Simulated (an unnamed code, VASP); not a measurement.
# Cross-check of SnS2 between VASP and the unnamed code, part 2 of 2

Wanted: the spread between two codes on one cell, functional and k mesh.

VASP 6.6.1 and the unnamed code.

So far: Set-up; VASP: band structure, PBE; the unnamed code: band structure, PBE.

## 4. Side by side

Known differences besides the PAW data sets themselves: the cutoff is 420 eV in the unnamed code and 300 eV in VASP; VASP leaves aspherical gradient terms in its spheres out (LASPH is not set), the unnamed code keeps them. Total energies have different zeros and are not compared.

Compared:

```tsv
quantity	unnamed code	VASP	difference
gap over the path points (eV)	1.515	1.511	+0.004
```

Levels at points of the path, from each program's valence-band top (eV; 4 filled, then empty):

```tsv
k (reciprocal lattice)	unnamed code	VASP
0.000 0.000 0.000	-0.45 -0.45 -0.07 -0.07 2.51 3.94 5.53	-0.45 -0.45 -0.07 -0.07 2.50 3.94 5.53
0.136 0.000 0.000	-0.98 -0.93 -0.82 0.00 3.01 4.65 5.39	-0.98 -0.93 -0.83 0.00 3.00 4.64 5.39
0.318 0.000 0.000	-2.14 -1.84 -0.69 -0.18 2.15 4.92 6.12	-2.14 -1.84 -0.69 -0.18 2.15 4.91 6.13
0.500 0.000 0.000	-2.21 -2.20 -0.65 -0.31 1.52 4.72 6.13	-2.21 -2.20 -0.65 -0.31 1.51 4.72 6.13
0.470 0.061 0.000	-2.38 -2.22 -0.64 -0.42 1.67 4.91 6.17	-2.38 -2.22 -0.64 -0.42 1.67 4.91 6.17
0.409 0.182 0.000	-3.18 -2.52 -0.88 -0.62 2.33 5.75 6.00	-3.18 -2.53 -0.87 -0.61 2.33 5.75 6.00
0.348 0.303 0.000	-3.64 -3.20 -0.85 -0.74 2.56 5.89 5.96	-3.64 -3.20 -0.85 -0.73 2.55 5.89 5.96
0.303 0.303 0.000	-3.60 -3.05 -0.94 -0.66 2.56 5.80 6.04	-3.60 -3.06 -0.94 -0.66 2.56 5.80 6.04
0.182 0.182 0.000	-2.87 -1.53 -1.00 -0.43 2.85 5.60 5.92	-2.87 -1.53 -1.00 -0.43 2.85 5.60 5.91
0.061 0.061 0.000	-1.08 -0.95 -0.30 -0.12 2.91 4.55 5.21	-1.08 -0.95 -0.30 -0.12 2.90 4.55 5.21
```

At this near-relaxed geometry the largest component of a force difference is 7 meV/Å. Among the levels compared (up to four filled and three empty ones at each point), filled levels agree within 3 meV and empty ones within 8 meV.

## 5. The unnamed code: single point, PBE

With cell and atoms fixed, the geometry can't cause a difference; cores, projectors, grids and the points listed under the comparison can. The cell compared in this pair holds 261.39 Å³, against 125.01 Å³ for the pair before.

input.yaml reads:

```yaml
crystal:
  lattice:
    - [3.62255348, 0.0, 0.0]
    - [-1.81127674, 3.1372233402, 0.0]
    - [0.0, 0.0, 23.0]
  atoms:
    - { symbol: Sn, position: [0.0, 0.0, 0.5] }
    - { symbol: S, position: [0.3333333333, 0.6666666667, 0.5654277317] }
    - { symbol: S, position: [0.6666666667, 0.3333333333, 0.4345722683] }
hamiltonian:
  xc: pbe
  pseudopotentials: { kind: paw }
kpoints:
  mp_grid: { grid: [9, 9, 1] }
scf:
  occupations: { method: gaussian, width: 0.01 }
  n_extra_bands: 4
output:
  forces: true
  eigenvalues: true
```

Started as:

```sh
$ dft run input.yaml --threads 2 --pin off --max-ram 4608MiB --backend cpu --events-out ev --progress --plain --runs-dir out
```

Numbers of over 12 decimals in the logs are rounded to 6 here.

The log of the run:

```text
[...]
Crystal: 3 atoms, lattice volume = 261.389 Å³
Basis set: ecut = 420 eV, 5033 PW (Γ), exchange–correlation on 50×50×320 points (8 copies of the dense FFT grid, shifted against one another)
Bands: 17, of which v1, the nominal top of the filled ones, is band 13 counted from 1 (12 counted from 0)
Symmetry: 12 space group operations
[...]
k-points: 12 of 81
[...]
max |Σ_I F_I| component: 1.85e-17 eV/Å
--- Band table (eV; the first three rows and the last of 12) ---
  k-point 0: bands = [... 9 lower, -3.7070, -3.7070, -3.3283, -3.3283, -0.7413, 0.6846, 2.2711, 2.2711]
  k-point 1: bands = [... 9 lower, -4.2569, -4.0622, -3.8709, -3.2598, -0.3186, 1.2862, 2.0769, 2.5593]
  k-point 2: bands = [... 9 lower, -4.8695, -4.6500, -4.0853, -3.3205, -0.4765, 1.6134, 2.7930, 3.0843]
  k-point 11: bands = [... 9 lower, -6.9173, -6.5310, -4.0551, -4.0551, -0.7008, 2.6641, 2.6641, 4.2820]
[key lines of the parts left out:]
SCF converged after 6 iterations
Free energy (F): -7829.447262 eV
Fermi energy:    -2.470547 eV
```

Run time: 3.3 s. Hardware: 2 threads of Arm Neoverse N1, shared host; peak memory 0.45 GiB; 6.2 s of CPU time.

## 6. VASP: single point, PBE

The same cell, functional, mesh and smearing now go to VASP, with its own data sets and cutoff.

INCAR reads:

```
SYSTEM = SnS2
PREC = Accurate
ENCUT = 300
EDIFF = 1E-08
NELM = 100
ISMEAR = 0
SIGMA = 0.01
LREAL = .FALSE.
ALGO = Normal
GGA = PE
NBANDS = 19
LORBIT = 11
LWAVE = .TRUE.
LCHARG = .FALSE.
KPAR = 8
```

POSCAR reads:

```
SnS2
1.0
    3.6225534800      0.0000000000      0.0000000000
   -1.8112767400      3.1372233402      0.0000000000
    0.0000000000      0.0000000000     23.0000000000
Sn S
1 2
Direct
    0.0000000000      0.0000000000      0.5000000000
    0.3333333333      0.6666666667      0.5654277317
    0.6666666667      0.3333333333      0.4345722683
```

KPOINTS reads:

```
Automatic mesh
0
Gamma
9 9 1
0 0 0
```

Potentials, in the order of the species: Sn_d_GW and S_GW (PBE family, release 64).

Started as:

```sh
$ mpirun -np 8 vasp_std
```

The log of the run:

```text
[banner, memory and clock lines left out]
running    8 mpi-ranks, on    1 nodes
[...]
[... a notice as in an earlier step ...]

 LDA part: xc-table for (Slater+PW92), standard interpolation
 POSCAR, INCAR and KPOINTS ok, starting setup
[...]
entering main loop
       N       E                     dE             d eps       ncg     rms          rms(c)
DAV:   1     0.233294086936E+03    0.23329E+03   -0.79435E+03   544   0.199E+03
DAV:   2     0.311017667658E+02   -0.20219E+03   -0.19639E+03   744   0.493E+02
DAV:   3    -0.803552083003E+01   -0.39137E+02   -0.38954E+02   672   0.172E+02
DAV:   4    -0.133460184578E+02   -0.53105E+01   -0.53075E+01   800   0.492E+01
[...]
DAV:  22    -0.131453528691E+02   -0.49135E-07   -0.51708E-10   520   0.396E-04    0.212E-05
DAV:  23    -0.131453529025E+02   -0.33409E-07   -0.73370E-10   503   0.587E-04    0.177E-05
DAV:  24    -0.131453529093E+02   -0.68812E-08   -0.29395E-10   458   0.554E-04
   1 F= -.13145353E+02 E0= -.13145353E+02  d E =-.120485E-12
 writing wavefunctions
```

OUTCAR, selected parts (step 6):

```text
  Total        1.1749539      1.1749539     -0.2617670      0.0000000      0.0000000     -0.0000000
  in kB        7.2018375      7.2018375     -1.6044914      0.0000000      0.0000000     -0.0000000
  external PRESSURE =       4.2663945 kB  Pullay stress =       0.0000000 kB

 POSITION                                       TOTAL-FORCE (eV/Angst)
 -----------------------------------------------------------------------------------
      0.00000      0.00000     11.50000        -0.000000     -0.000000      0.000000
     -0.00000      2.09148     13.00484        -0.000000      0.000000      0.011953
      1.81128      1.04574      9.99516         0.000000     -0.000000     -0.011953
 -----------------------------------------------------------------------------------
    total drift:                               -0.000000     -0.000000      0.000000

  FREE ENERGIE OF THE ION-ELECTRON SYSTEM (eV)
  ---------------------------------------------------
  free  energy   TOTEN  =       -13.1453529093 eV

  energy  without entropy=      -13.1453529093  energy(sigma->0) =      -13.14535291

[... 1 part as in an earlier step ...]

[... 2 further parts left out ...]
[key lines of the parts left out:]
E-fermi :  -3.9314
```

## 7. Comparison

Compared:

```tsv
quantity	unnamed code	VASP	difference
gap on the k mesh (eV)	1.579	1.574	+0.004
```

At this near-relaxed geometry the largest component of a force difference is 7 meV/Å.

## 8. Results

```
difference in gap over the path points (band structure, PBE) : 0.0042 eV
difference in gap on the k mesh (single point, PBE)          : 0.0045 eV
```

In words: The difference in gap on the k mesh is 0.0045 eV (single point, PBE), within the 0.08 eV picked in this series as the mark of a large difference. How closely two codes agree says nothing of how well the functional describes the real material.

[Lines on the potential files, build, host, timing and source positions are cut from VASP's logs without a mark.]

[Logs are printed without paths, hosts, clocks, repeated set-up lines and the standing remarks that a program may print on its own settings, such as how far it seeks lower states.]

[Hosts, paths, dates, database ids (printed as entryN), source tags and the programs' standing remarks are cut or masked in the printed files.]
